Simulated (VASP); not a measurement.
All values below come from r2SCAN meta-GGA, VASP's PBE PAW potentials (set 64) (plane waves; VASP 6.6.1).

VASP ran on this input.

**KPOINTS**
```
K-points
0
G
10 10 10
0 0 0
```

### INCAR
```
SYSTEM = CaO
PREC = Accurate
ENCUT = 600
EDIFF = 1E-7
NELM = 100
ALGO = Normal
LREAL = .FALSE.
LASPH = .TRUE.
ISMEAR = 0
SIGMA = 0.05
METAGGA = R2SCAN
LMIXTAU = .TRUE.
LWAVE = .FALSE.
LCHARG = .FALSE.
ISIF = 2
```

### POSCAR
```
CaO
1
    0.0000000000     2.4050000000     2.4050000000
    2.4050000000     0.0000000000     2.4050000000
    2.4050000000     2.4050000000     0.0000000000
Ca O
1 1
Direct
  0.0051975052   0.0051975052  -0.0051975052
  0.5000000000   0.5000000000   0.5000000000
```

POTCAR, in this order: Ca_sv O (PBE.64 set). Program: vasp_std.

The resulting files:

File OUTCAR:
```
 ion  position               nearest neighbor table
   1  0.005  0.005  0.995-   2 2.38   2 2.41   2 2.41   2 2.41   2 2.41   2 2.43
   2  0.500  0.500  0.500-   1 2.38   1 2.41   1 2.41   1 2.41   1 2.41   1 2.43
  LATTYP: Found a face centered cubic cell.
 ALAT       =     4.8100000000
 Subroutine PRICEL returns:
 Original cell was already a primitive cell.
 Subroutine GETGRP returns: Found  8 space group operations
The static configuration has the point symmetry C_4v.
The dynamic configuration has the point symmetry C_4v.
 Subroutine INISYM returns: Found  8 space group operations
 Subroutine IBZKPT returns following result:
 Found    102 irreducible k-points:

 Following reciprocal coordinates:
            Coordinates               Weight
  0.000000  0.000000  0.000000      1.000000
  0.100000  0.000000  0.000000      8.000000
  0.200000  0.000000  0.000000      8.000000
  0.300000  0.000000  0.000000      8.000000
  0.400000  0.000000  0.000000      8.000000
  0.500000  0.000000  0.000000      4.000000
  0.100000  0.100000  0.000000      2.000000
  0.000000  0.100000  0.100000      4.000000
  0.200000  0.100000  0.000000      8.000000
  0.000000  0.200000  0.100000     16.000000
  0.300000  0.100000  0.000000      8.000000
  0.000000  0.300000  0.100000     16.000000
  0.400000  0.100000  0.000000      8.000000
  0.000000  0.400000  0.100000     16.000000
  0.500000  0.100000  0.000000      8.000000
  0.000000  0.500000  0.100000     16.000000
 -0.400000  0.100000  0.000000      8.000000
  0.000000 -0.400000  0.100000     16.000000
 -0.300000  0.100000  0.000000      8.000000
  0.000000 -0.300000  0.100000     16.000000
 -0.200000  0.100000  0.000000      8.000000
  0.000000 -0.200000  0.100000     16.000000
 -0.100000  0.100000  0.000000      4.000000
  0.000000 -0.100000  0.100000      8.000000
...
```

File OSZICAR:
```
       N       E                     dE             d eps       ncg     rms          rms(c)
DAV:   1     0.139044629028E+03    0.13904E+03   -0.95945E+03  2448   0.156E+03
DAV:   2    -0.168034402538E+02   -0.15585E+03   -0.14702E+03  2736   0.371E+02
DAV:   3    -0.249535528533E+02   -0.81501E+01   -0.80698E+01  3132   0.873E+01
DAV:   4    -0.252714858214E+02   -0.31793E+00   -0.31735E+00  3664   0.153E+01
DAV:   5    -0.252769787035E+02   -0.54929E-02   -0.54918E-02  3084   0.189E+00    0.768E+00
DAV:   6    -0.194710126183E+02    0.58060E+01   -0.55663E+00  2940   0.310E+01    0.277E+00
DAV:   7    -0.195498698762E+02   -0.78857E-01   -0.14786E+00  3376   0.123E+01    0.233E+00
DAV:   8    -0.204115367181E+02   -0.86167E+00   -0.18357E+00  3140   0.154E+01    0.224E+00
DAV:   9    -0.193570015341E+02    0.10545E+01   -0.85235E-01  3480   0.112E+01    0.255E-01
DAV:  10    -0.194566979327E+02   -0.99696E-01   -0.73732E-02  3016   0.337E+00    0.125E-01
DAV:  11    -0.194568967020E+02   -0.19877E-03   -0.11739E-03  3264   0.365E-01    0.123E-01
DAV:  12    -0.194566946908E+02    0.20201E-03   -0.84455E-05  3180   0.100E-01    0.146E-01
DAV:  13    -0.194561556474E+02    0.53904E-03   -0.49023E-03  2784   0.901E-01    0.895E-02
DAV:  14    -0.194564369320E+02   -0.28128E-03   -0.14183E-04  3536   0.128E-01    0.950E-02
DAV:  15    -0.194566299916E+02   -0.19306E-03   -0.32570E-04  2500   0.221E-01    0.581E-02
DAV:  16    -0.194566363619E+02   -0.63703E-05   -0.11730E-04  2868   0.146E-01    0.404E-02
DAV:  17    -0.194566443206E+02   -0.79587E-05   -0.16691E-05  3104   0.486E-02    0.269E-02
DAV:  18    -0.194566408280E+02    0.34926E-05   -0.96823E-06  2588   0.426E-02    0.150E-02
DAV:  19    -0.194566382597E+02    0.25683E-05   -0.82619E-06  3736   0.342E-02    0.446E-03
DAV:  20    -0.194566376445E+02    0.61518E-06   -0.14220E-06  2908   0.113E-02    0.145E-03
DAV:  21    -0.194566375818E+02    0.62667E-07   -0.61752E-08  1748   0.334E-03
   1 F= -.19456638E+02 E0= -.19456638E+02  d E =-.323479E-14
```

OUTCAR:
```
------------------------ aborting loop because EDIFF is reached ----------------------------------------
  FORCE on cell =-STRESS in cart. coord.  units (eV):
  Direction    XX          YY          ZZ          XY          YZ          ZX
  --------------------------------------------------------------------------------------
  Total       -0.0319070     -0.0319070     -0.0133996      0.0000000      0.0000000      0.0000000
  in kB       -1.8374728     -1.8374728     -0.7716603      0.0000000      0.0000000      0.0000000
  external PRESSURE =      -1.4822020 kB  Pullay stress =       0.0000000 kB
  volume of cell :       27.82
      direct lattice vectors                 reciprocal lattice vectors
     0.000000000  2.405000000  2.405000000    -0.207900208  0.207900208  0.207900208
     2.405000000  0.000000000  2.405000000     0.207900208 -0.207900208  0.207900208
     2.405000000  2.405000000  0.000000000     0.207900208  0.207900208 -0.207900208
 POSITION                                       TOTAL-FORCE (eV/Angst)
 -----------------------------------------------------------------------------------
      2.40500      2.40500      0.02500         0.000000      0.000000     -0.089190
      2.40500      2.40500      2.40500         0.000000      0.000000      0.089190
 -----------------------------------------------------------------------------------
    total drift:                                0.000000      0.000000      0.002623
  FREE ENERGIE OF THE ION-ELECTRON SYSTEM (eV)
  ---------------------------------------------------
  free  energy   TOTEN  =       -19.4566375818 eV

  energy  without entropy=      -19.4566375818  energy(sigma->0) =      -19.45663758
```
(Selected blocks of OUTCAR.)

The compound is CaO in the rock salt structure. This cell was strained or had an atom moved on purpose.
